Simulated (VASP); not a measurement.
Calculation: PW91 GGA, VASP's PBE PAW potentials (set 64) (plane waves; VASP).

VASP ran on this input.

**POSCAR**
```
SrVO3
1
    3.8607586656     0.0000000000     0.0000000000
    0.0000000000     3.8607586656     0.0000000000
    0.0000000000     0.0000000000     3.8607586656
Sr V O
1 1 3
Direct
  0.0000000000   0.0000000000   0.0000000000
  0.5000000000   0.5000000000   0.5000000000
  0.5000000000   0.0000000000   0.5000000000
  0.0000000000   0.5000000000   0.5000000000
  0.5000000000   0.5000000000   0.0000000000
```

### INCAR
```
SYSTEM=SrVO3
PREC=Accurate; ENCUT=520; LREAL=.False.
LASPH=.True.; ICHARG=11
EDIFF=1E-7; NELM=100; ALGO=Normal
LMAXMIX=4
ISMEAR=0; SIGMA=0.05
GGA=91
LWAVE=.False.; LCHARG=.False.; LORBIT=11
```

### KPOINTS
```
k-points along high-symmetry lines
15
Line-mode
Reciprocal
  0.000000   0.000000   0.000000 ! GAMMA
  0.000000   0.500000   0.000000 ! X

  0.000000   0.500000   0.000000 ! X
  0.500000   0.500000   0.000000 ! M

  0.500000   0.500000   0.000000 ! M
  0.000000   0.000000   0.000000 ! GAMMA

  0.000000   0.000000   0.000000 ! GAMMA
  0.500000   0.500000   0.500000 ! R

  0.500000   0.500000   0.500000 ! R
  0.000000   0.500000   0.000000 ! X

  0.500000   0.500000   0.500000 ! R
  0.500000   0.500000   0.000000 ! M
```

POTCAR, in this order: Sr_sv V_sv O (PBE.64 set). Program: vasp_std. Read from the step before: CHGCAR.

Output

**OSZICAR**
```
       N       E                     dE             d eps       ncg     rms          rms(c)
DAV:   1     0.408231612673E+03    0.40823E+03   -0.24701E+04  4336   0.180E+03
DAV:   2    -0.100569354047E+02   -0.41829E+03   -0.41356E+03  5112   0.477E+02
DAV:   3    -0.378214603169E+02   -0.27765E+02   -0.26783E+02  5328   0.119E+02
DAV:   4    -0.386231121555E+02   -0.80165E+00   -0.80151E+00  6480   0.186E+01
DAV:   5    -0.386377628589E+02   -0.14651E-01   -0.14650E-01  5416   0.196E+00
DAV:   6    -0.386382043159E+02   -0.44146E-03   -0.44146E-03  5960   0.250E-01
DAV:   7    -0.386382096673E+02   -0.53514E-05   -0.53514E-05  5632   0.281E-02
DAV:   8    -0.386382097391E+02   -0.71821E-07   -0.71435E-07  4936   0.349E-03
   1 F= -.38638210E+02 E0= -.38637214E+02  d E =-.199172E-02
```

**OUTCAR**
```
 val. band max:        5.3889408040   @ k =   0.0714   0.0714   0.0714

 cond. band min:       5.4124500971   @ k =   0.0000   0.1071   0.0000



 k-point     1 :       0.0000    0.0000    0.0000
  band No.  band energies     occupation
      1     -59.6203      2.00000
      2     -33.5764      2.00000
      3     -33.5764      2.00000
      4     -33.5764      2.00000
      5     -28.4361      2.00000
      6     -13.5632      2.00000
      7     -12.3950      2.00000
      8     -12.3950      2.00000
      9     -10.4992      2.00000
     10     -10.4992      2.00000
     11     -10.4992      2.00000
     12       0.9307      2.00000
     13       0.9307      2.00000
     14       0.9307      2.00000
     15       2.8646      2.00000
     16       2.8646      2.00000
     17       2.8646      2.00000
     18       3.6687      2.00000
     19       3.6687      2.00000
     20       3.6687      2.00000
     21       5.1162      2.00000
     22       5.1162      2.00000
     23       5.1162      2.00000
     24       7.2820      0.00000

 k-point     2 :       0.0000    0.0357    0.0000
  band No.  band energies     occupation
      1     -59.6203      2.00000
      2     -33.5769      2.00000
      3     -33.5764      2.00000
      4     -33.5764      2.00000
      5     -28.4357      2.00000
      6     -13.5631      2.00000
      7     -12.3983      2.00000
      8     -12.3945      2.00000
      9     -10.4985      2.00000
     10     -10.4985      2.00000
     11     -10.4894      2.00000
     12       0.9122      2.00000
     13       0.9300      2.00000
     14       0.9300      2.00000
     15       2.8428      2.00000
     16       2.8428      2.00000
     17       2.8520      2.00000
     18       3.6214      2.00000
     19       3.6542      2.00000
     20       3.6542      2.00000
     21       5.1177      2.00000
     22       5.1540      2.00000
     23       5.1540      2.00000
     24       7.2866      0.00000

...
```

The density is held fixed in this step, so its total energy and stress have no physical meaning. The occupations and the printed band edges come from filling the levels on the k-point path alone, which doesn't sample the zone evenly. They give neither the true Fermi level nor a gap: take the Fermi level from the self-consistent run on a uniform mesh.

The compound is SrVO3 in the cubic perovskite structure. It was relaxed first. The run is not spin-polarised, so no magnetic state was tried. The electron count is odd and the run is not spin-polarised, which forces a metal.
